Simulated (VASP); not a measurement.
Method: LDA (Ceperley-Alder, Perdew-Zunger), VASP's LDA PAW potentials (set 64) (plane waves; VASP 6.6.1).

A VASP calculation is set up with these files.

KPOINTS:
```
Automatic mesh
0
Gamma
9 9 9
0 0 0
```

**INCAR**
```
SYSTEM = InAs
PREC = Accurate
ENCUT = 500
EDIFF = 1E-6
NELM = 100
ALGO = Normal
LREAL = .FALSE.
LASPH = .TRUE.
ISMEAR = 0
SIGMA = 0.05
LMAXMIX = 4
LWAVE = .FALSE.
LCHARG = .FALSE.
IBRION = 2
ISIF = 3
NSW = 40
EDIFFG = -0.02
PSTRESS = 450
```

**POSCAR**
```
InAs
1.0
  0.0000000000   2.6929061692   2.6929061692
  2.6929061692   0.0000000000   2.6929061692
  2.6929061692   2.6929061692   0.0000000000
In As
1 1
direct
  0.0000000000   0.0000000000   0.0000000000
  0.2500000000   0.2500000000   0.2500000000
```

POTCAR, in this order: In_d As (LDA.64 set). Program: vasp_std.

Output

### OSZICAR
```
       N       E                     dE             d eps       ncg     rms          rms(c)
DAV:   1     0.113739650490E+03    0.11374E+03   -0.87696E+03   915   0.162E+03
DAV:   2    -0.720707446201E+00   -0.11446E+03   -0.11113E+03   945   0.339E+02
DAV:   3    -0.779146649805E+01   -0.70708E+01   -0.69894E+01  1203   0.893E+01
DAV:   4    -0.794737281529E+01   -0.15591E+00   -0.15585E+00  1004   0.140E+01
DAV:   5    -0.795441315992E+01   -0.70403E-02   -0.70401E-02  1306   0.278E+00    0.858E+00
DAV:   6    -0.750878346225E+01    0.44563E+00   -0.52788E-01  1299   0.184E+01    0.449E+00
DAV:   7    -0.741161805409E+01    0.97165E-01   -0.29986E-01  1219   0.733E+00    0.738E-01
DAV:   8    -0.740761423999E+01    0.40038E-02   -0.31230E-02  1112   0.271E+00    0.658E-01
DAV:   9    -0.740718761872E+01    0.42662E-03   -0.15952E-03  1095   0.316E-01    0.455E-01
DAV:  10    -0.740706885253E+01    0.11877E-03   -0.46965E-04  1199   0.654E-01    0.154E-01
DAV:  11    -0.740700839325E+01    0.60459E-04   -0.19673E-04  1317   0.330E-01    0.555E-02
DAV:  12    -0.740700427840E+01    0.41149E-05   -0.24052E-05  1133   0.666E-02    0.122E-02
DAV:  13    -0.740700451295E+01   -0.23455E-06   -0.17264E-06   796   0.132E-02
   1 F= 0.35627167E+01 E0= 0.35627167E+01  d E =0.356272E+01
```

File OUTCAR:
```
------------------------ aborting loop because EDIFF is reached ----------------------------------------
  FORCE on cell =-STRESS in cart. coord.  units (eV):
  Direction    XX          YY          ZZ          XY          YZ          ZX
  --------------------------------------------------------------------------------------
  Total       10.9727949     10.9727949     10.9727949     -0.0000000     -0.0000000      0.0000000
  in kB      450.1260875    450.1260875    450.1260875     -0.0000000     -0.0000000      0.0000000
  external PRESSURE =       0.1260875 kB  Pullay stress =     450.0000000 kB
  volume of cell :       39.06
      direct lattice vectors                 reciprocal lattice vectors
     0.000000000  2.692906169  2.692906169    -0.185673012  0.185673012  0.185673012
     2.692906169  0.000000000  2.692906169     0.185673012 -0.185673012  0.185673012
     2.692906169  2.692906169  0.000000000     0.185673012  0.185673012 -0.185673012
  FREE ENERGIE OF THE ION-ELECTRON SYSTEM (eV)
  ---------------------------------------------------
  free  energy   TOTEN  =        -7.4070045129 eV

  energy  without entropy=       -7.4070045129  energy(sigma->0) =       -7.40700451
  enthalpy is  TOTEN    =         3.5627167086 eV   P V=       10.9697212216

 reached required accuracy - stopping structural energy minimisation
```
(Selected blocks of OUTCAR.)

The compound is InAs, held by symmetry in the zinc blende structure, which real InAs leaves for denser phases well below this pressure. It was relaxed first under an external pressure of 45 GPa.
